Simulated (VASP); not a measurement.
Method: PBEsol GGA, VASP's PBE PAW potentials (set 64) (plane waves; VASP).

The input files of a VASP run:

### KPOINTS
```
K-points
0
Gamma
 14 14 8
```

### INCAR
```
ALGO  =  Normal
EDIFF  =  1E-6
EDIFFG  =  -0.02
ENCUT  =  500
GGA  =  PS
IBRION  =  2
ISIF  =  3
ISMEAR  =  1
LASPH  =  T
LCHARG  =  F
LREAL  =  F
LWAVE  =  F
NELM  =  100
NSW  =  40
PREC  =  Accurate
PSTRESS  =  50
SIGMA  =  0.1
SYSTEM  =  Mg
```

File POSCAR:
```
Mg
1
    1.5323471431    -2.6541035569    -0.0000000000
    1.5323471431     2.6541035569     0.0000000000
    0.0000000000     0.0000000000     4.9686977342
Mg
2
Direct
  0.3333330000   0.6666670000   0.2500000000
  0.6666670000   0.3333330000   0.7500000000
```

POTCAR, in this order: Mg (PBE.64 set). Program: vasp_std.

**Question.** Estimate the energy per atom (σ→0), band gap (on the k-mesh).

**Answer.** 
energy per atom (σ→0): -1.694 eV/atom
band gap (on the k-mesh): none (metal, semimetal or under 0.01 eV)

### OSZICAR
```
...
DAV:   3    -0.340883932966E+01   -0.17712E-01   -0.17710E-01  2022   0.318E+00
DAV:   4    -0.340889698175E+01   -0.57652E-04   -0.57653E-04  1932   0.143E-01
DAV:   5    -0.340889746449E+01   -0.48274E-06   -0.48270E-06  1968   0.935E-03    0.947E-01
DAV:   6    -0.339727989087E+01    0.11618E-01   -0.34342E-04  1794   0.184E-01    0.602E-01
DAV:   7    -0.338753474110E+01    0.97451E-02   -0.14257E-03  1614   0.328E-01    0.291E-02
DAV:   8    -0.338753001475E+01    0.47263E-05   -0.13786E-05  2268   0.319E-02    0.594E-03
DAV:   9    -0.338752970928E+01    0.30548E-06   -0.89247E-07  1416   0.655E-03
   1 F= -.21262627E+01 E0= -.21261565E+01  d E =-.212626E+01
```

The compound is Mg in the hcp structure. It was relaxed first under an external pressure of 5 GPa. With PSTRESS set, F and E0 in the last line of OSZICAR include the pressure–volume term, which the energy per atom above leaves out.
